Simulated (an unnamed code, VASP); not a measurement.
**Cross-check of Zn38Se23S15 between VASP and the unnamed code**

One calculation is typed for both programs; each brings its own data sets. How far apart do they land? The cell is taken from a series of runs on this material, whose earlier steps may have relaxed, scaled, displaced or heated it; both programs get it as it stands.

Method: plane waves, with VASP 6.6.1 beside it; PBEsol, in the unnamed code.

## Step 1: The starting structure

The cell holds 76 atoms: 38 Zn, 23 Se and 15 S. Its edges and angles: a = 11.922 Å, b = 11.922 Å, c = 11.922 Å, α = 90.0°, β = 90.0°, γ = 90.0°.

## Step 2: unnamed code: single point, PBEsol

The unnamed code runs on its default PAW (the set named soft_2) files.

A single point takes one fixed geometry, so differences don't come from the geometry; what else differs is listed under the comparison.

File input.yaml:

```yaml
crystal:
  lattice:
    - [11.9218, 0.0, 0.0]
    - [0.0, 11.9218, 0.0]
    - [0.0, 0.0, 11.9218]
  atoms:
    - { symbol: Zn, position: [0.03212, 0.44059, 0.02756] }
    - { symbol: Zn, position: [0.48049, 0.05979, 0.72023] }
    - { symbol: Zn, position: [0.66402, 0.97622, 0.95265] }
    - { symbol: Zn, position: [0.30502, 0.76126, 0.7191] }
    - { symbol: Zn, position: [0.78751, 0.6853, 0.45779] }
    - { symbol: Zn, position: [0.6421, 0.284, 0.07959] }
    - { symbol: Zn, position: [0.70656, 0.3502, 0.81177] }
    - { symbol: Zn, position: [0.95601, 0.81652, 0.22744] }
    - { symbol: Zn, position: [0.81874, 0.30081, 0.31844] }
    - { symbol: Zn, position: [0.05961, 0.47591, 0.30384] }
    - { symbol: Zn, position: [0.56753, 0.84172, 0.61061] }
    - { symbol: Zn, position: [0.37729, 0.00969, 0.44769] }
    - { symbol: Zn, position: [0.37693, 0.91338, 0.95826] }
    - { symbol: Zn, position: [0.2331, 0.59124, 0.12805] }
    - { symbol: Zn, position: [0.36269, 0.30295, 0.53946] }
    - { symbol: Zn, position: [0.42466, 0.38246, 0.17992] }
    - { symbol: Zn, position: [0.4429, 0.52907, 0.65232] }
    - { symbol: Zn, position: [0.61977, 0.65159, 0.88909] }
    - { symbol: Zn, position: [0.03321, 0.90998, 0.52915] }
    - { symbol: Zn, position: [0.83168, 0.56973, 0.16562] }
    - { symbol: Zn, position: [0.88892, 0.13777, 0.17937] }
    - { symbol: Zn, position: [0.70214, 0.97907, 0.33208] }
    - { symbol: Zn, position: [0.80611, 0.5021, 0.70372] }
    - { symbol: Zn, position: [0.15933, 0.21311, 0.76475] }
    - { symbol: Zn, position: [0.89879, 0.77427, 0.86533] }
    - { symbol: Zn, position: [0.11888, 0.00516, 0.70797] }
    - { symbol: Zn, position: [0.61698, 0.28617, 0.43602] }
    - { symbol: Zn, position: [0.62343, 0.46576, 0.35236] }
    - { symbol: Zn, position: [0.83509, 0.01248, 0.61806] }
    - { symbol: Zn, position: [0.96466, 0.03969, 0.93976] }
    - { symbol: Zn, position: [0.35749, 0.40516, 0.86337] }
    - { symbol: Zn, position: [0.16894, 0.08993, 0.14508] }
    - { symbol: Zn, position: [0.43189, 0.75332, 0.3978] }
    - { symbol: Zn, position: [0.03516, 0.57033, 0.7145] }
    - { symbol: Zn, position: [0.10857, 0.12368, 0.38304] }
    - { symbol: Zn, position: [0.16127, 0.6386, 0.44808] }
    - { symbol: Zn, position: [0.44204, 0.09685, 0.15931] }
    - { symbol: Zn, position: [0.53938, 0.75456, 0.17896] }
    - { symbol: Se, position: [0.97387, 0.26151, 0.92818] }
    - { symbol: Se, position: [0.23499, 0.57946, 0.79447] }
    - { symbol: Se, position: [0.53802, 0.33833, 0.6372] }
    - { symbol: Se, position: [0.7646, 0.70932, 0.74127] }
    - { symbol: Se, position: [0.05958, 0.91895, 0.06852] }
    - { symbol: Se, position: [0.57464, 0.42985, 0.94737] }
    - { symbol: Se, position: [0.22481, 0.38982, 0.04287] }
    - { symbol: Se, position: [0.36154, 0.91267, 0.2284] }
    - { symbol: Se, position: [0.33771, 0.59365, 0.32101] }
    - { symbol: Se, position: [0.90813, 0.05798, 0.3719] }
    - { symbol: Se, position: [0.18836, 0.43364, 0.52826] }
    - { symbol: Se, position: [0.00505, 0.36314, 0.68104] }
    - { symbol: Se, position: [0.25004, 0.75187, 0.99574] }
    - { symbol: Se, position: [0.78132, 0.75652, 0.04541] }
    - { symbol: Se, position: [0.56483, 0.05599, 0.51842] }
    - { symbol: Se, position: [0.23826, 0.12276, 0.55127] }
    - { symbol: Se, position: [0.43754, 0.23189, 0.33578] }
    - { symbol: Se, position: [0.58195, 0.63713, 0.48759] }
    - { symbol: Se, position: [0.09279, 0.27799, 0.23272] }
    - { symbol: Se, position: [0.9814, 0.71269, 0.54188] }
    - { symbol: Se, position: [0.58019, 0.54638, 0.16642] }
    - { symbol: Se, position: [0.79761, 0.207, 0.57205] }
    - { symbol: Se, position: [0.66288, 0.0979, 0.14312] }
    - { symbol: S, position: [0.48146, 0.70543, 0.74575] }
    - { symbol: S, position: [0.33552, 0.10432, 0.01522] }
    - { symbol: S, position: [0.82348, 0.35716, 0.11105] }
    - { symbol: S, position: [0.0433, 0.64149, 0.18733] }
    - { symbol: S, position: [0.54467, 0.8296, 0.98716] }
    - { symbol: S, position: [0.74668, 0.19292, 0.90077] }
    - { symbol: S, position: [0.66843, 0.9959, 0.75403] }
    - { symbol: S, position: [0.37671, 0.23239, 0.78367] }
    - { symbol: S, position: [0.02561, 0.62334, 0.91189] }
    - { symbol: S, position: [0.95987, 0.92907, 0.75805] }
    - { symbol: S, position: [0.13103, 0.9233, 0.30241] }
    - { symbol: S, position: [0.85103, 0.49438, 0.37427] }
    - { symbol: S, position: [0.25545, 0.84038, 0.51795] }
    - { symbol: S, position: [0.30721, 0.95754, 0.77572] }
    - { symbol: S, position: [0.75882, 0.79426, 0.29374] }
kpoints:
  mp_grid: { grid: [1, 1, 1] }
hamiltonian:
  xc: pbesol
scf:
  occupations: { method: gaussian, width: 0.05 }
output:
  forces: true
  stress: true
  populations: true
  dos:
    method: { smearing: { sigma: 0.15 } }
    de: 0.1
    projected: { site_lists: { S: [S], Se: [Se], Zn: [Zn] } }
  eigenvalues: true
  write_density: true
  write_potential: true
  volumetric_format: npy
```

The run is started by

```sh
$ dft run input.yaml --threads 8 --pin off --max-ram 15872MiB --backend cpu --events-out ev --progress --plain --runs-dir out
```

Numbers of over 12 decimals in the logs are rounded to 6 here.

Log:

```text
Engine: dft, x86_64-unknown-linux-gnu
Pseudopotentials: kind: paw
Pseudopotential: Zn, paw, valence charge 12, recommended cutoff 420 eV (normal), Zn.paw
Pseudopotential: Se, paw, valence charge 16, recommended cutoff 420 eV (normal), Se.paw
Pseudopotential: S, paw, valence charge 6, recommended cutoff 420 eV (normal), S.paw
Functional definition: PBEsol
  exchange = pbesol_x
  correlation = pbesol_c
Crystal: 76 atoms, lattice volume = 1694.437 Å³
Basis set: ecut = 420 eV, 33059 PW (Γ), exchange–correlation on 160×160×160 points (8 copies of the dense FFT grid, shifted against one another)
Bands: 549, of which v1, the nominal top of the filled ones, is band 457 counted from 1 (456 counted from 0)
Symmetry: 1 space group operations
Space group: P1 (ITA 1), of the structure as read, at distance tolerance 1.2e-4 Å
k-points: 1
Non-local potential: Zn, projectors of the file, l = 0: 2, l = 1: 2, l = 2: 3, l = 3: 1
Non-local potential: Se, projectors of the file, l = 0: 2, l = 1: 2, l = 2: 3, l = 3: 1
Non-local potential: S, projectors of the file, l = 0: 2, l = 1: 2, l = 2: 2
PAW form: soft (Blöchl's): semilocal exchange-correlation on the pseudo side does not see the compensation charge
PAW frozen core: Zn, regenerated for the run's functional, and the local potential with it (the file was generated under x = pbe(κ = 0.804, μ = 0.219515), c = pbe(β = 0.066725))
PAW frozen core: Se, regenerated for the run's functional, and the local potential with it (the file was generated under x = pbe(κ = 0.804, μ = 0.219515), c = pbe(β = 0.066725))
PAW frozen core: S, regenerated for the run's functional, and the local potential with it (the file was generated under x = pbe(κ = 0.804, μ = 0.219515), c = pbe(β = 0.066725))
PAW one-centre angular grid: Zn, 590 points (default); XC on 64 Gauss nodes
PAW one-centre angular grid: Se, 590 points (default); XC on 64 Gauss nodes
PAW one-centre angular grid: S, 110 points (default); XC on 64 Gauss nodes
Initial density: superposition of atomic densities (neutral atoms: chi_scale 0, normalization atom), corrected by the library's trained network
Initial wavefunctions: pseudopotential atomic-orbital guess
Functional: x = pbesol(κ = 0.804, μ = 0.123457), c = pbesol(β = 0.046)
SCF iter   1: F=—  HF=-262711.309181 eV  |F-HF|=—  |Δ(HF+E_count)|=         —  Δρ=5.79e-3  dr2=1.10e0  ethr=1.77e-3  ⟨swp⟩=6.0  Hψ=2189  notcnv=0  defer=12
preconditioner: auto → LDOS  [metal: Δε(μ)=0.023 eV  Ē_g=9.707 eV  σ=0.050 eV  W_gap=0.26  n_scr=436 (ndim 8)  ℏωp=23.6 eV  f_vac=0.055  D(μ)=43.37/eV (n_scr^D=256)  β→1.0]
SCF iter   2: F=—  HF=-262711.246830 eV  |F-HF|=—  |Δ(HF+E_count)|=   6.24e-2  Δρ=5.30e-3  dr2=4.52e-1  ethr=1.20e-4  ⟨swp⟩=2.0  Hψ=981  notcnv=0  defer=82
SCF iter   3: F=—  HF=-262711.133812 eV  |F-HF|=—  |Δ(HF+E_count)|=   1.13e-1  Δρ=2.86e-3  dr2=1.63e-1  ethr=4.95e-5  ⟨swp⟩=2.0  Hψ=791  notcnv=0  defer=82
SCF iter   4: F=—  HF=-262711.096282 eV  |F-HF|=—  |Δ(HF+E_count)|=   3.75e-2  Δρ=1.09e-3  dr2=6.05e-2  ethr=1.79e-5  ⟨swp⟩=2.0  Hψ=822  notcnv=0  defer=82
SCF iter   5: F=—  HF=-262711.090538 eV  |F-HF|=—  |Δ(HF+E_count)|=   5.74e-3  Δρ=6.17e-4  dr2=1.67e-2  ethr=6.62e-6  ⟨swp⟩=2.0  Hψ=530  notcnv=0  defer=82
SCF iter   6: F=—  HF=-262711.088609 eV  |F-HF|=—  |Δ(HF+E_count)|=   1.93e-3  Δρ=3.62e-4  dr2=4.91e-3  ethr=1.82e-6  ⟨swp⟩=2.0  Hψ=778  notcnv=0  defer=82
SCF iter   7: F=—  HF=-262711.088046 eV  |F-HF|=—  |Δ(HF+E_count)|=   5.63e-4  Δρ=1.95e-4  dr2=1.55e-3  ethr=5.37e-7  ⟨swp⟩=2.0  Hψ=765  notcnv=0  defer=82
SCF iter   8: F=—  HF=-262711.087867 eV  |F-HF|=—  |Δ(HF+E_count)|=   1.79e-4  Δρ=1.03e-4  dr2=4.68e-4  ethr=1.70e-7  ⟨swp⟩=2.0  Hψ=765  notcnv=0  defer=82
SCF iter   9: F=—  HF=-262711.087826 eV  |F-HF|=—  |Δ(HF+E_count)|=   4.13e-5  Δρ=5.37e-5  dr2=1.31e-4  ethr=5.12e-8  ⟨swp⟩=2.0  Hψ=778  notcnv=0  defer=82
SCF iter  10: F=—  HF=-262711.087794 eV  |F-HF|=—  |Δ(HF+E_count)|=   3.22e-5  Δρ=3.33e-5  dr2=4.08e-5  ethr=1.43e-8  ⟨swp⟩=2.0  Hψ=766  notcnv=0  defer=82
SCF iter  11: F=—  HF=-262711.087581 eV  |F-HF|=—  |Δ(HF+E_count)|=   2.13e-4  Δρ=1.82e-5  dr2=1.46e-5  ethr=4.47e-9  ⟨swp⟩=2.0  Hψ=767  notcnv=0  defer=82
SCF iter  12: F=—  HF=-262711.087580 eV  |F-HF|=—  |Δ(HF+E_count)|=   1.14e-6  Δρ=9.74e-6  dr2=4.27e-6  ethr=1.59e-9  ⟨swp⟩=2.0  Hψ=761  notcnv=0  defer=82
SCF iter  13: F=—  HF=-262711.087579 eV  |F-HF|=—  |Δ(HF+E_count)|=   3.80e-7  Δρ=5.93e-6  dr2=1.36e-6  ethr=4.67e-10  ⟨swp⟩=2.0  Hψ=765  notcnv=0  defer=82
SCF iter  14: F=—  HF=-262711.087579 eV  |F-HF|=—  |Δ(HF+E_count)|=   1.48e-7  Δρ=3.72e-6  dr2=5.29e-7  ethr=1.49e-10  ⟨swp⟩=2.0  Hψ=771  notcnv=0  defer=82
SCF iter  15: F=—  HF=-262711.087579 eV  |F-HF|=—  |Δ(HF+E_count)|=   3.88e-8  Δρ=2.12e-6  dr2=1.89e-7  ethr=5.79e-11  ⟨swp⟩=2.0  Hψ=772  notcnv=0  defer=82
[...]
atom  51  Se    -0.43549117     0.11169509    -0.01717176
  atom  52  Se     0.74832599    -0.85901224    -0.56747881
  atom  53  Se    -0.38551026    -1.27781884    -0.82570784
  atom  54  Se    -0.94198698     0.56301898    -0.59417219
  atom  55  Se    -0.45384423     0.44304633    -0.84162536
  atom  56  Se     0.10529933     0.37205187     0.03944648
  atom  57  Se    -0.29065256    -1.17076846     0.81042208
  atom  58  Se     0.32091518    -0.76559473    -0.01577831
  atom  59  Se    -0.07256560     0.35096771     0.96170989
  atom  60  Se    -0.06486272     0.01501179    -0.44519871
  atom  61  Se    -0.11708121    -1.37802198     0.49713397
  atom  62  S      0.63006397    -0.41013325    -0.67467418
  atom  63  S     -1.08021242     0.08662649    -0.06645826
  atom  64  S      0.15395581     0.36126958     1.49308438
  atom  65  S     -0.24391929    -1.37661365     0.48411291
  atom  66  S     -0.05768189    -0.37739390     0.50914724
  atom  67  S      0.24748704    -0.35010428     0.37832189
  atom  68  S     -1.09845092    -0.77790006     0.27583474
  atom  69  S     -1.07135394    -0.10191373    -0.31513504
  atom  70  S     -0.28306389    -0.33540280    -0.52559578
  atom  71  S     -0.81163630     0.51707290     0.37150937
  atom  72  S     -0.64968506     0.93901832     0.95095733
  atom  73  S      0.30693823     0.21169589    -0.52926198
  atom  74  S      0.74124185    -1.49061886     0.48410862
  atom  75  S      0.26104915    -0.64590018     0.00348987
  atom  76  S      0.29682721     0.36665504     0.71717477
  max |Σ_I F_I| component: 4.21e-5 eV/Å
--- Stress (GPa, compression-positive) ---
       -4.435028       1.202612       0.727373
        1.202612      -6.252065       1.218995
        0.727373       1.218995      -2.828680
  P = ⅓ Tr σ = -4.5053 GPa (-45.053 kbar)
--- Band table (eV) ---
  k-point 0: bands = [... 453 lower, 6.4874, 6.5099, 6.6102, 6.6899, 6.7027, 6.7626, 6.8883, 6.9651, ... 88 higher]
--- Löwdin populations: 76 sites ---
  site symbol       q [e]
     0     Zn     10.8278
     1     Zn     10.8057
     2     Zn     10.8329
     3     Zn     10.7959
     4     Zn     10.8150
     5     Zn     10.8296
     6     Zn     10.9990
     7     Zn     10.7928
     8     Zn     11.0179
     9     Zn     10.9162
    10     Zn     10.9739
    11     Zn     10.8730
    12     Zn     10.7623
    13     Zn     10.8433
    14     Zn     10.8801
    15     Zn     11.0285
    16     Zn     10.9604
    17     Zn     10.8399
    18     Zn     11.1588
    19     Zn     10.8909
    20     Zn     11.1078
    21     Zn     10.9463
    22     Zn     11.2723
    23     Zn     11.1957
[...]
68      S      6.8552
    69      S      6.7901
    70      S      6.9520
    71      S      6.7432
    72      S      7.0473
    73      S      6.9905
    74      S      6.9963
    75      S      6.9426
  spilling = 0.009589 (of n_electrons = 914.000000)
```

It took 25 s on 8 threads of Intel Xeon Platinum 8259CL at 2.50GHz (Skylake/Cascade Lake), shared host; peak memory 2.8 GiB.

Reading the cycles: dr2 is the Hartree energy of the density residual (eV), the measure of convergence; HF is the Harris–Foulkes estimate of the energy, which meets the free energy F at convergence.

[end of part 1 of 2]

[Lines on the potential files, build, host, timing and source positions are cut from VASP's logs without a mark.]

[Logs are printed without paths, hosts, clocks, repeated set-up lines and the standing remarks that a program may print on its own settings, such as how far it seeks lower states.]

[Hosts, paths, dates, database ids (printed as entryN), source tags and the programs' standing remarks are cut or masked in the printed files.]

[VASP runs that did not converge can be left out without a line of their own.]
